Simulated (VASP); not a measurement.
Consider the following.

```
CELL_PARAMETERS angstrom
      4.31412     0.00000     0.00000
     -2.15706     3.73614     0.00000
      0.00000     0.00000     6.78395
ATOMIC_POSITIONS crystal
  La 0.33333 0.66667 0.99466
  La 0.66667 0.33333 0.49466
  B  0.33333 0.66667 0.38034
  B  0.66667 0.33333 0.88034
```

Calculation: PBE GGA, VASP's PBE PAW potentials (set 64) (plane waves; VASP). Run with 520 eV cut-off, 9×9×5 Γ-centred mesh, tetrahedra with Blöchl corrections, potentials La B.

Problem. Tabulate the total density of states (states/eV per cell) against energy (eV; zero at the valence-band maximum or, without a gap, the Fermi level).

Solution. 
```
E (eV)  DOS (states/eV)
------  ---------------
-9.96              0.00
-9.77              0.00
-9.49              0.00
-9.31              0.00
-9.03              0.00
-8.85              0.00
-8.57              0.00
-8.38              0.00
-8.10              0.00
-7.92              0.00
-7.73              0.00
-7.45              0.00
-7.27              0.00
-6.99              0.00
-6.80              0.00
-6.52              0.00
-6.34              0.00
-6.15              0.00
-5.87              0.02
-5.69              0.31
-5.41              0.79
-5.22              1.10
-4.94              2.98
-4.76              5.44
-4.48              8.24
-4.29              0.00
-4.11              0.00
-3.83              0.00
-3.64              0.00
-3.37              0.00
-3.18              0.00
-2.90              0.00
-2.71              0.00
-2.44              0.00
-2.25              0.00
-2.06              0.00
-1.79              0.00
-1.60              0.00
-1.32              7.17
-1.14              6.41
-0.86              3.40
-0.67              1.97
-0.39              8.53
-0.21              6.56
-0.02              6.25
0.26               7.50
0.44               4.20
0.72               1.95
0.91               1.18
1.19               0.00
1.37               0.00
1.56               0.36
1.84               2.10
2.02               2.83
2.30               8.65
2.49               6.50
2.77               0.00
2.95               0.00
3.23               0.00
3.42               0.00
```
Within 2 eV below the Fermi level the largest weight inside VASP's projection spheres is B p, then La d.

The structure was generated: LaB was put into the wurtzite type (P6_3mc), which need not be its known phase. It was relaxed first, which changed the volume by -28 %.
